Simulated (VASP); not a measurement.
# CF₄: screened Coulomb integrals of an active space by constrained RPA

CF₄, molecule in box, 5 atoms in the cell.

| Functional | Screened Coulomb integral, mean over all pairs of target states (eV) | Bare Coulomb integral, mean over all pairs (eV) | Time (s) |
|---|---|---|---|
| LDA | 7.53 | 9.08 | 290 |
| PBE | 7.51 | 9.05 | 272 |
| r2SCAN | 7.60 | 9.00 | 316 |
| PBE0 | 7.69 | 8.97 | 305 |
| HSE06 | 7.65 | 8.99 | 326 |

Limits: the cutoff lies under the usual one of these potentials, so the numbers hold a basis-set error; states of equal energy are mixed arbitrarily, so only means over all pairs are fixed, not single integrals; state 4 reaches far out, so the box's size bears on the integrals with it; the molecule sits in a small periodic box, and no larger one was tried.

## Input of the first row

INCAR.step1:
```
SYSTEM = CF4
ENCUT = 420
PREC = Accurate
ISMEAR = -1
SIGMA = 0.02
LASPH = .True.
EDIFF = 1E-7
GGA = CA
ALGO = Normal
NELM = 150
LWAVE = .True.
LCHARG = .False.
```

INCAR.step2, as INCAR.step1 but for:
```
- ALGO = Normal
- NELM = 150
+ ALGO = Exact
+ NELM = 1
+ NBANDS = 136
+ LOPTICS = .True.
```

INCAR.step3:
```
SYSTEM = CF4
ENCUT = 420
PREC = Accurate
ISMEAR = -1
SIGMA = 0.02
LASPH = .True.
GGA = CA
ALGO = CRPA
NBANDS = 136
ENCUTGW = 90
PRECFOCK = Fast
LOCALIZED_BASIS = BLOCH
LWAVE = .False.
LCHARG = .False.
NCRPA_BANDS = 14 15 16 17
NTARGET_STATES = 14 15 16 17
```

KPOINTS:
```
k-points
0
Gamma
  1 1 1
```

POSCAR:
```
CF4
1.0
    7.0100000000      0.0000000000      0.0000000000
    0.0000000000      6.9900000000      0.0000000000
    0.0000000000      0.0000000000      6.9600000000
F C
4 1
Direct
    0.3568045600      0.4737911400      0.6404956900
    0.6431954400      0.3984549400      0.5586853600
    0.4118830200      0.3577253200      0.3595043100
    0.5061198300      0.6422746800      0.4298347700
    0.4795007100      0.4680686700      0.4971336200
```

Commands (each step's output is kept before the next begins):
```
cat potpaw_LDA.64/F_GW/POTCAR potpaw_LDA.64/C_GW/POTCAR > POTCAR
cp INCAR.step1 INCAR
mpirun -np 4 vasp_std > vasp.out
cp INCAR.step2 INCAR
mpirun -np 4 vasp_std > vasp.out
cp INCAR.step3 INCAR
mpirun -np 4 vasp_std > vasp.out
```

Changes of the last row against the first:
```
(all steps)
- GGA = CA
+ GGA = PE
+ LHFCALC = True
+ HFSCREEN = 0.2
- cat potpaw_LDA.64/F_GW/POTCAR potpaw_LDA.64/C_GW/POTCAR > POTCAR
+ cat potpaw_PBE.64/F_GW/POTCAR potpaw_PBE.64/C_GW/POTCAR > POTCAR
```

VASP 6.6.1 took 290 s on 4 cores (Intel Xeon Platinum 8488C (Sapphire Rapids)), a shared host.
